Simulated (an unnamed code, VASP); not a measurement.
# TaS2 (1T-TaS2 bilayer, AB): VASP beside the unnamed code

One calculation is typed for both programs; each brings its own data sets. How far apart do they land? The structure shown is the end of the unnamed-code relaxation below.

Program: the unnamed code. Level of theory: plane waves, with VASP 6.6.1 beside it; PBEsol with D3(BJ). Results are calculated unless marked as measured.

**1. Starting point**

The cell holds 6 atoms: 4 S and 2 Ta. Cell: a = 3.289 Å, b = 3.289 Å, c = 50.976 Å, α = 90.0°, β = 90.0°, γ = 120.0°. Vacuum lies along c.

**2. The unnamed code: relaxation, PBEsol with D3(BJ)**

The unnamed code runs on its default PAW (the set named soft_2) files.

This run makes the geometry at which the two programs are then compared.

input.yaml reads:

```yaml
crystal:
  lattice:
    - [3.34, 0.0, 0.0]
    - [-1.67, 2.8925248486, 0.0]
    - [0.0, 0.0, 50.9759204895]
  atoms:
    - { symbol: S, position: [0.6666666667, 0.3333333333, 0.4021506586] }
    - { symbol: Ta, position: [0.0, 0.0, 0.4363625004], spin: 1.0 }
    - { symbol: S, position: [0.3333333333, 0.6666666667, 0.4705743421] }
    - { symbol: S, position: [0.0, 0.0, 0.5294256579] }
    - { symbol: Ta, position: [0.3333333333, 0.6666666667, 0.5636374996], spin: -1.0 }
    - { symbol: S, position: [0.6666666667, 0.3333333333, 0.5978493414] }
  periodic: [true, true, false]
magnetization:
  spin_polarized: true
kpoints:
  mp_grid: { grid: [12, 12, 1] }
hamiltonian:
  xc: pbesol
  dispersion: d3bj
scf:
  occupations: { method: fermi_dirac, width: 0.05 }
  convergence: { dr2_threshold: 1.0e-09 }
relax:
  f_tol: 0.004
  max_steps: 90
  cell: {}
output:
  write_potential: true
  write_density: true
  volumetric_format: npy
```

On the command line:

```console
$ dft run input.yaml --threads 4 --pin off --max-ram 6144MiB --backend cpu --events-out ev --progress --plain --runs-dir out
```

Numbers of over 12 decimals in the logs are rounded to 6 here.

What it wrote:

```text
Warning: relax.cell: scf.convergence.dr2_threshold = 1e-9 eV is looser than the 1.50361845934e-10 eV advised for a relaxation that steers and ends on the stress (1e-10 eV for each atom of the cell: 6, times the square of relax.cell.stress_2d_tol = 0.05 N/m over 20.0 Å (the atoms' height at the walk's start and 5 Å past either face), 2.503e-2 GPa, over a crystal's default 0.05). What an SCF threshold leaves in a stress goes as its square root, and in the free energy as the threshold itself, and one threshold admits the most on a small cell: [figures from the program's tests cut] Set scf.convergence.dr2_threshold to 1.50361845934e-10 eV or tighter. [rest of the remark cut]
Engine: dft, x86_64-unknown-linux-gnu
Pseudopotentials: kind: paw
Pseudopotential: S, paw, valence charge 6, recommended cutoff 420 eV (normal), S.paw
Pseudopotential: Ta, paw, valence charge 13, recommended cutoff 420 eV (normal), Ta.paw
Functional definition: PBEsol
  exchange = pbesol_x
  correlation = pbesol_c
Crystal: 6 atoms, lattice volume = 492.480 Å³
Basis set: ecut = 420 eV, 9747 PW (Γ), exchange–correlation on 48×48×720 points (8 copies of the dense FFT grid, shifted against one another)
Bands: 32, of which v1, the nominal top of the filled ones, is band 25 counted from 1 (24 counted from 0)
Symmetry: 6 space group operations
Space group: P3m1 (ITA 156), of the structure as read, at distance tolerance 7.9e-5 Å
Magnetic group: BNS 164.87 (UNI 1317), of the structure as read, at distance tolerance 7.9e-5 Å
k-points: 19 of 144 (time reversal used)
Non-local potential: S, projectors of the file, l = 0: 2, l = 1: 2, l = 2: 2
Non-local potential: Ta, projectors of the file, l = 0: 3, l = 1: 2, l = 2: 2, l = 3: 1
PAW form: soft (Blöchl's): semilocal exchange-correlation on the pseudo side does not see the compensation charge
PAW frozen core: S, regenerated for the run's functional, and the local potential with it (the file was generated under x = pbe(κ = 0.804, μ = 0.219515), c = pbe(β = 0.066725))
PAW frozen core: Ta, regenerated for the run's functional, and the local potential with it (the file was generated under x = pbe(κ = 0.804, μ = 0.219515), c = pbe(β = 0.066725))
PAW one-centre angular grid: S, 110 points (default); XC on 64 Gauss nodes
PAW one-centre angular grid: Ta, 590 points (default); XC on 64 Gauss nodes
Initial density: superposition of atomic densities (neutral atoms: chi_scale 0, normalization atom)
Starting moments: Σ|m| = 2 μB on 2 of 6 sites
Starting magnetic order: antiferromagnet; an inversion exchanges its spin sublattices: spin-degenerate at every k-point
Initial wavefunctions: pseudopotential atomic-orbital guess
Functional: x = pbesol(κ = 0.804, μ = 0.123457), c = pbesol(β = 0.046)
SCF iter   1: F=—  HF=-23160.267739 eV  |F-HF|=—  |Δ(HF+E_count)|=         —  Δρ=1.19e-2 (↑1.19e-2 ↓1.19e-2)  dr2=3.59e0  dr2_m=9.47e-2  M=0.000 μB ∫|m|=1.137 μB  β_m=0.30  ethr=3.10e-3  ⟨swp⟩=11.4  Hψ=8410  notcnv=0
Mixer restart at iter 1: flushing history
preconditioner: auto → LDOS  [metal: Δε(μ)=0.110 eV  Ē_g=7.976 eV  σ=0.050 eV  W_gap=0.48  n_scr=30 (ndim 8)  ℏωp=9.8 eV  f_vac=0.727  D(μ)=2.32/eV (n_scr^D=14)]
spin=Collinear: LDOS preconditioning applied to the charge; magnetization (m = ρ↑ − ρ↓) channel mixes plain (no charge-response kernel on spin).
SCF iter   2: F=—  HF=-23159.591128 eV  |F-HF|=—  |Δ(HF+E_count)|=   6.77e-1  Δρ=7.77e-3 (↑7.77e-3 ↓7.77e-3)  dr2=1.24e0  dr2_m=5.64e-2  M=-0.000 μB ∫|m|=1.025 μB  β_m=0.50  ethr=3.10e-3  ⟨swp⟩=3.2  Hψ=2340  notcnv=0  defer=34
preconditioner: auto → Resta (q_TF=auto, 1.863 Å⁻¹)  ε∞=2.6  [insulator: Δε(μ)=0.170 eV  Ē_g=7.783 eV  σ=0.050 eV  W_gap=0.63  n_scr=30 (ndim 8)  ℏωp=9.8 eV  f_vac=0.728  D(μ)=2.42/eV (n_scr^D=14)  ε∞_Penn≈2.6  vacuum switching on, ρ_ref=4.4e-3 e/Å³]
spin=Collinear: Resta preconditioning applied to the charge; magnetization (m = ρ↑ − ρ↓) channel mixes plain (no charge-response kernel on spin).
SCF iter   3: F=—  HF=-23159.411175 eV  |F-HF|=—  |Δ(HF+E_count)|=   1.80e-1  Δρ=2.80e-3 (↑2.79e-3 ↓2.80e-3)  dr2=8.18e-2  dr2_m=1.24e-2  M=-0.000 μB ∫|m|=0.727 μB  β_m=0.67  ethr=2.49e-3  ⟨swp⟩=4.5  Hψ=3170  notcnv=0  defer=34
SCF iter   4: F=—  HF=-23159.485332 eV  |F-HF|=—  |Δ(HF+E_count)|=         —  Δρ=2.34e-3 (↑2.28e-3 ↓2.34e-3)  dr2=7.54e-2  dr2_m=1.88e-2  M=0.003 μB ∫|m|=0.325 μB  β_m=0.67  ethr=1.64e-4  ⟨swp⟩=4.1  Hψ=3238  notcnv=0  defer=39
[...]
spin=Collinear: LDOS preconditioning applied to the charge; magnetization (m = ρ↑ − ρ↓) channel mixes plain (no charge-response kernel on spin).
SCF iter   2: F=—  HF=-23160.919252 eV  |F-HF|=—  |Δ(HF+E_count)|=   1.20e-4  Δρ=2.55e-6 (↑2.55e-6 ↓2.55e-6)  dr2=1.84e-8  dr2_m=1.01e-11  M=0.000 μB ∫|m|=0.000 μB  β_m=0.61  ethr=2.26e-10  ⟨swp⟩=4.3  Hψ=3692  notcnv=0
SCF iter   3: F=—  HF=-23160.919252 eV  |F-HF|=—  |Δ(HF+E_count)|=   1.69e-8  Δρ=4.60e-7 (↑4.57e-7 ↓4.60e-7)  dr2=1.39e-9  dr2_m=1.59e-12  M=0.000 μB ∫|m|=0.000 μB  β_m=0.58  ethr=3.69e-11  ⟨swp⟩=3.7  Hψ=2818  notcnv=0
SCF iter   4: F=—  HF=-23160.919252 eV  |F-HF|=—  |Δ(HF+E_count)|=   4.13e-9  Δρ=9.93e-8 (↑9.63e-8 ↓9.93e-8)  dr2=1.60e-10  dr2_m=5.59e-13  M=0.000 μB ∫|m|=0.000 μB  β_m=0.74  ethr=2.77e-12  ⟨swp⟩=3.0  Hψ=2620  notcnv=0
SCF iter   5: F=-23160.919252 eV  HF=-23160.919252 eV  |F-HF|=2.62e-10  |Δ(HF+E_count)|=  9.57e-10  Δρ=2.82e-8 (↑2.55e-8 ↓2.82e-8)  dr2=1.10e-10  dr2_m=8.05e-14  M=0.000 μB ∫|m|=0.000 μB  ethr=1.00e-12  ⟨swp⟩=13.7  Hψ=9908  notcnv=0
the starting moments were not kept: the SCF closed with an absolute magnetisation of 9.6e-7 μB, where they sum to 2 μB in size (2 sites). That is at most 0.1 of that sum. Measured as dr2_m measures the in/out step, that magnetisation stands 5.0e-14 eV from none, at or under the dr2_threshold of 1.0e-9 eV: it is no larger than a step whose dr2_m would equal this threshold.
SCF 8 converged in 5 iterations: F = -23160.919252 eV  dr2 = 1.10e-10
relax step   8: F+E_penalty+E_count = -23160.91925232 eV  Δ(F+E_penalty+E_count) = +4.635e-4 eV  max|allowed force component| = 2.058e-4 eV/Å  Δτ_max = 0.0000 Å  P = -0.003 N/m  Ω = 477.561 Å³  fix = [c, alpha, beta]  reactions: c +0.000 N/m  stress off target by 2.62e-3 N/m on what of the cell is left free  SCF on the basis re-selected at this cell (its energy is not comparable with the rows above)  (5 SCF iters)
basis re-selected at this cell: Δ(F+E_penalty+E_count) = +4.635e-4 eV, ΔP = -0.002 N/m vs the last step (what re-selecting the basis moved, of the pressure what is left beyond the Pulay correction that the steps carried, after the strain that the cell walked since its last selection, with what the two solves' SCF thresholds leave and, on support functions, any second-order correction that the steps lacked; it is no m [...]
WARN: The output density's exchange-correlation potential varies sharply where the density is thin. Do not read a vacuum level from v_tot or v_xc, or from such a field of the output density. On a cell that repeats whose density bears no net charge and no dipole along the vacuum's axis use v_es (v_loc + v_h of the components); under efield.dipole_correction with no amplitude use v_es + v_field, which holds any externa [...]
SCF converged after 5 iterations
Magnetization: 0.0000 μB (25.0000 up, 25.0000 down)
Absolute magnetization: 0.0000 μB (∫|ρ↑−ρ↓|, with the PAW one-centre terms)
Spin contamination: 0.0000 ħ² per cell (⟨S²⟩ above its minimum at these occupations)
Per-site moments (μB) at R_I (Å): [(-4.658990331937279e-8, 1.010951), (1.891669416055828e-7, 1.008821), (-3.023872692166336e-8, 1.008821), (2.8628172459443788e-8, 1.008821), (-1.8667821742905275e-7, 1.008821), (4.911959157593031e-8, 1.010951)]
Free energy (F): -23160.919252 eV
Harris-Foulkes:  -23160.919252 eV  (|F-HF|=2.62e-10)
Internal energy: -23160.897417 eV  (E = F + TS)
E sigma→0 (E₀):  -23160.908334 eV
Entropy (-TS):   -0.021836 eV (-3.639 meV/atom)
Fermi energy:    -5.146633 eV
--- Per-component energies (eV) ---
  E_band       = -1155.850203
  E_kinetic    = 1163.626981
  E_local      = -223024.516159  (includes V_loc(G=0)·N_el)
  E_nonlocal   = 149.082995
  E_hartree    = 110783.498373
  E_xc         = -820.762515
  E_vxc        = -760.026719  (∫ρ·V_xc dr)
  E_paw        = -18882.167795  (= ΣΔE_a)
  E_vpaw       = -251.014462  (= ΣTr[D̂ρ^β])
  E_aug_tail   = 0.000292  (compensation charges beyond the density's cutoff)
  E_ewald      = 107471.545342
  E_disp       = -1.880020  (pairwise vdW)
  E_core_change = 0.675090  (= ΣΔE_core)
  E_smearing   = -0.021836  (= −TS)
  E_closure    = -0.000000  (closes the sum)
  Σ components = -23160.919252   (vs F -23160.919252, Δ=0.00e0)
--- Forces (eV/Å), atoms counted from 1 ---
  atom   1  S      0.00000000     0.00000000    -0.00020537
  atom   2  Ta     0.00000000     0.00000000     0.00017787
  atom   3  S      0.00000000     0.00000000    -0.00002944
  atom   4  S      0.00000000    -0.00000000     0.00002877
  atom   5  Ta     0.00000000    -0.00000000    -0.00017760
  atom   6  S      0.00000000     0.00000000     0.00020578
  max |Σ_I F_I| component: 2.49e-9 eV/Å
--- 2D stress c σ (N/m, compression-positive) ---
       -0.002620      -0.000000       0.000000
        0.000000      -0.002620      -0.000000
        0.000000      -0.000000       0.000000
  P = ½ c Tr σ = -0.0026 N/m
--- Band table (eV; the first three rows and the last of 38) ---
  k-point 0 ↑: bands = [... 21 lower, -5.7045, -5.5829, -5.5829, -5.0016, -4.9205, -4.9205, -4.8975, -4.8975, ... 3 higher]
  k-point 1 ↑: bands = [... 21 lower, -6.4675, -6.1695, -6.0546, -5.0432, -4.8472, -4.4903, -4.4549, -4.3813, ... 3 higher]
  k-point 2 ↑: bands = [... 21 lower, -6.7907, -6.7323, -6.6128, -5.3342, -5.1347, -4.0657, -3.8419, -3.7379, ... 3 higher]
  k-point 18 ↓: bands = [... 21 lower, -8.7311, -8.2604, -8.2604, -3.7711, -3.5228, -3.5228, -3.3817, -3.3817, ... 3 higher]
  the weakly bound empty levels are not read free of the cell's end (no_gap_told)
--- Relaxed structure (7 steps of the walk, 7 accepted, 1 SCFs on fresh bases) ---
  F+E_penalty+E_count = -23160.91925232 eV   max|allowed force component| = 2.058e-4 eV/Å   (the final SCF, on the basis selected at the relaxed cell)
  cell:  # Å, volume = 477.5606 Å³
    - [3.289019, 0, 0]
    - [-1.644510, 2.848374, 0]
    - [0, 0, 50.9759204895]
  atoms:
    - { symbol: S, position: [0.666667, 0.333333, 0.412776] }
    - { symbol: Ta, position: [0, 0, 0.443170] }
    - { symbol: S, position: [0.333333, 0.666667, 0.473404] }
    - { symbol: S, position: [0, 0, 0.526596] }
    - { symbol: Ta, position: [0.333333, 0.666667, 0.556830] }
    - { symbol: S, position: [0.666667, 0.333333, 0.587224] }
```

The job ended after 1.7 min (4 threads of Intel Xeon Platinum 8488C (Sapphire Rapids), shared host; peak memory 1.2 GiB).

(Continued in part 2 of 2.)

[Lines on the potential files, build, host, timing and source positions are cut from VASP's logs without a mark.]

[Logs are printed without paths, hosts, clocks, repeated set-up lines and the standing remarks that a program may print on its own settings, such as how far it seeks lower states.]

[Hosts, paths, dates, database ids (printed as entryN), source tags and the programs' standing remarks are cut or masked in the printed files.]

[VASP runs that did not converge can be left out without a line of their own.]
